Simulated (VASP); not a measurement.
OSZICAR of a VASP run on Ni (fcc):

**OSZICAR**
```
       N       E                     dE             d eps       ncg     rms          rms(c)
DAV:   1     0.183429003333E+02    0.18343E+02   -0.43563E+03 11610   0.123E+03
DAV:   2    -0.611204163394E+01   -0.24455E+02   -0.23676E+02 11255   0.149E+02
DAV:   3    -0.643566380518E+01   -0.32362E+00   -0.32290E+00 12605   0.221E+01
DAV:   4    -0.643872278533E+01   -0.30590E-02   -0.30585E-02 12453   0.191E+00
DAV:   5    -0.643880581368E+01   -0.83028E-04   -0.83026E-04 12648   0.265E-01    0.937E+00
DAV:   6    -0.581609600274E+01    0.62271E+00   -0.18309E+01 11758   0.680E+01    0.634E+00
DAV:   7    -0.541326029105E+01    0.40284E+00   -0.35265E+00 11810   0.274E+01    0.157E+00
DAV:   8    -0.539768130230E+01    0.15579E-01   -0.25277E-02 16433   0.185E+00    0.463E-01
DAV:   9    -0.539578415788E+01    0.18971E-02   -0.24494E-03 16644   0.401E-01    0.698E-02
DAV:  10    -0.539579603733E+01   -0.11879E-04   -0.17208E-05 11756   0.635E-02    0.260E-02
DAV:  11    -0.539579594027E+01    0.97055E-07   -0.21495E-06  7100   0.144E-02
   1 F= -.53957959E+01 E0= -.53948329E+01  d E =-.288898E-02
```

Task: Which electronic solver shows in the log?

Result: It is blocked Davidson (ALGO = Normal, or the opening steps of other solvers). The INCAR had ALGO = Normal.

Task: How was spin treated?

Result: Without spin polarisation: there is no mag entry.

Task: Can the final energy be trusted as converged?

Result: The run converged. It stopped with EDIFF = 1E-6, NELM = 100 (PBE GGA, plane waves, VASP's PBE PAW potentials (set 64)).

The compound is Ni in the fcc structure. The cell was not relaxed at this level, and it is slightly strained from cubic to orthorhombic (space group Fmmm). The run is one of a series of settings (ISPIN = 1, the spin start removed against the base run), some of them coarse on purpose. The run is not spin-polarised, so no magnetic state was tried.
